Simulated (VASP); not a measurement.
Level of theory: PBE GGA, VASP's PBE PAW potentials (set 64) (plane waves; VASP).

VASP ran on this input.

**INCAR**
```
KSPACING = 0.35
ISIF = 2   # forces and stress, cell fixed
LWAVE = .FALSE.
NELM = 100
LREAL = .FALSE.   # projection in real space or not
LASPH = .TRUE.   # aspherical one-centre terms
PREC = Accurate
ENCUT = 400   # plane-wave cut-off (eV)
EDIFF = 1E-6   # SCF stop (eV)
LCHARG = .FALSE.
ISMEAR = 0
LMAXMIX = 4   # l cut-off of mixed one-centre charges
KGAMMA = .TRUE.
ALGO = Normal   # blocked Davidson
SYSTEM = TlBr
GGA = PE   # PBE
SIGMA = 0.05
```

**POSCAR**
```
TlBr
3.990
  1.0000000000   0.0000000000   0.0000000000
  0.0000000000   1.0000000000   0.0000000000
  0.0000000000   0.0000000000   1.0000000000
Tl Br
1 1
direct
  0.0000000000   0.0000000000   0.0000000000
  0.5000000000   0.5000000000   0.5000000000
```

POTCAR, in this order: Tl_d Br (PBE.64 set). Program: vasp_std.

The run wrote:

OUTCAR:
```
 ion  position               nearest neighbor table
   1  0.000  0.000  0.000-   2 3.46   2 3.46   2 3.46   2 3.46   2 3.46   2 3.46   2 3.46   2 3.46
  LATTYP: Found a simple cubic cell.
 ALAT       =     3.9900000000
 Subroutine PRICEL returns:
 Original cell was already a primitive cell.
 Subroutine GETGRP returns: Found 48 space group operations
The static configuration has the point symmetry O_h .
The dynamic configuration has the point symmetry O_h .
 Subroutine INISYM returns: Found 48 space group operations
 Subroutine IBZKPT returns following result:
 Found     10 irreducible k-points:

 Following reciprocal coordinates:
            Coordinates               Weight
  0.000000  0.000000  0.000000      1.000000
  0.200000  0.000000  0.000000      6.000000
  0.400000  0.000000  0.000000      6.000000
  0.200000  0.200000  0.000000     12.000000
  0.400000  0.200000  0.000000     24.000000
  0.400000  0.400000  0.000000     12.000000
  0.200000  0.200000  0.200000      8.000000
  0.400000  0.200000  0.200000     24.000000
  0.400000  0.400000  0.200000     24.000000
  0.400000  0.400000  0.400000      8.000000
   k-points           NKPTS =     10   k-points in BZ     NKDIM =     10   number of bands    NBANDS=     14
   number of dos      NEDOS =    301   number of ions     NIONS =      2
   total plane-waves  NPLWV =  21952
   dimension x,y,z NGX =    28 NGY =   28 NGZ =   28
   dimension x,y,z NGXF=    56 NGYF=   56 NGZF=   56
   ions per type =               1   1
   PREC   = accura    normal or accurate (medium, high low for compatibility)
   ISTART =      0    job   : 0-new  1-cont  2-samecut
   ICHARG =      2    charge: 1-file 2-atom 10-const
   ISPIN  =      1    spin polarized calculation?
   LNONCOLLINEAR =      F non collinear calculations
   LSORBIT =      F    spin-orbit coupling
   INIWAV =      1    electr: 0-lowe 1-rand  2-diag
   ENCUT  =  400.0 eV  29.40 Ry    5.42 a.u.   6.51  6.51  6.51*2*pi/ulx,y,z
   NELM   =    100;   NELMIN=  2; NELMDL= -5     # of ELM steps
   EDIFF  = 0.1E-05   stopping-criterion for ELM
   LREAL  =      F    real-space projection
   NLSPLINE    = F    spline interpolate recip. space projectors
   LMAXMIX     =    4 max onsite mixed and CHGCAR
   VOSKOWN=      0    Vosko Wilk Nusair interpolation
   EDIFFG = 0.1E-04   stopping-criterion for IOM
   NSW    =      0    number of steps for IOM
   NBLOCK =      1;   KBLOCK =      1    inner block; outer block
   IBRION =     -1    ionic relax: 0-MD 1-quasi-New 2-CG
   NFREE  =      0    steps in history (QN), initial steepest desc. (CG)
   ISIF   =      2    stress and relaxation
   ISYM   =      2    0-nonsym 1-usesym 2-fastsym
   TEIN   =    0.0    initial temperature
   TEBEG  =    0.0;   TEEND  =   0.0 temperature during run
   SMASS  =  -3.00    Nose mass-parameter (am)
   PSTRESS=    0.0 pullay stress
   NELECT =      20.0000    total number of electrons
   EFERMI =   0.00;   METHOD = LEGACY
   ISMEAR =     0;   SIGMA  =   0.05  broadening in eV -4-tet -1-fermi 0-gaus
   IALGO  =     38    algorithm
   LDIAG  =      T    sub-space diagonalisation (order eigenvalues)
   IMIX   =      4    mixing-type and parameters
     AMIX     =   0.40;   BMIX     =  1.00
     AMIX_MAG =   1.60;   BMIX_MAG =  1.00
     AMIN     =   0.10
   GGA     = PE    functional components
   VOSKOWN =     0    Vosko Wilk Nusair interpolation
   LHFCALC =     F    Hartree Fock is set to
   LHFONE  =     F    Hartree Fock one center treatment
   AEXX    =    0.0000 exact exchange contribution
   IVDW    =     0    specifies the selected vdW correction
   LEPSILON=     F    determine dielectric tensor
   LRPA    =     F    only Hartree local field effects (RPA)
  energy-cutoff  :      400.00
  volume of cell :       63.52
...
```

**OSZICAR**
```
       N       E                     dE             d eps       ncg     rms          rms(c)
DAV:   1     0.833561482032E+02    0.83356E+02   -0.85579E+03   288   0.995E+02
DAV:   2    -0.250880261176E+01   -0.85865E+02   -0.84058E+02   358   0.221E+02
DAV:   3    -0.579093606439E+01   -0.32821E+01   -0.32767E+01   304   0.390E+01
DAV:   4    -0.580742425721E+01   -0.16488E-01   -0.16488E-01   346   0.346E+00
DAV:   5    -0.580756894348E+01   -0.14469E-03   -0.14469E-03   298   0.317E-01    0.278E+00
DAV:   6    -0.556041712254E+01    0.24715E+00   -0.43993E-01   322   0.366E+00    0.164E+00
DAV:   7    -0.553511076469E+01    0.25306E-01   -0.15023E-01   280   0.187E+00    0.871E-01
DAV:   8    -0.553599095784E+01   -0.88019E-03   -0.18202E-02   280   0.988E-01    0.138E-01
DAV:   9    -0.553572895575E+01    0.26200E-03   -0.16028E-03   328   0.241E-01    0.741E-02
DAV:  10    -0.553586801606E+01   -0.13906E-03   -0.39493E-04   286   0.113E-01    0.229E-02
DAV:  11    -0.553586193927E+01    0.60768E-05   -0.58546E-05   298   0.549E-02    0.614E-03
DAV:  12    -0.553586278490E+01   -0.84563E-06   -0.43407E-06   316   0.138E-02
   1 F= -.55358628E+01 E0= -.55358628E+01  d E =-.289048E-11
```

OUTCAR:
```
------------------------ aborting loop because EDIFF is reached ----------------------------------------
  FORCE on cell =-STRESS in cart. coord.  units (eV):
  Direction    XX          YY          ZZ          XY          YZ          ZX
  --------------------------------------------------------------------------------------
  Total        0.3760154      0.3760154      0.3760154      0.0000000      0.0000000     -0.0000000
  in kB        9.4841319      9.4841319      9.4841319      0.0000000      0.0000000     -0.0000000
  external PRESSURE =       9.4841319 kB  Pullay stress =       0.0000000 kB
  volume of cell :       63.52
      direct lattice vectors                 reciprocal lattice vectors
     3.990000000  0.000000000  0.000000000     0.250626566  0.000000000  0.000000000
     0.000000000  3.990000000  0.000000000     0.000000000  0.250626566  0.000000000
     0.000000000  0.000000000  3.990000000     0.000000000  0.000000000  0.250626566
  FREE ENERGIE OF THE ION-ELECTRON SYSTEM (eV)
  ---------------------------------------------------
  free  energy   TOTEN  =        -5.5358627849 eV

  energy  without entropy=       -5.5358627849  energy(sigma->0) =       -5.53586278
```
(Selected blocks of OUTCAR.)

The compound is TlBr in the CsCl type structure. The cell was not relaxed at this level. The run is one of a series of settings (KGAMMA = .TRUE., KSPACING = 0.35, KPOINTS file removed against the base run), some of them coarse on purpose.
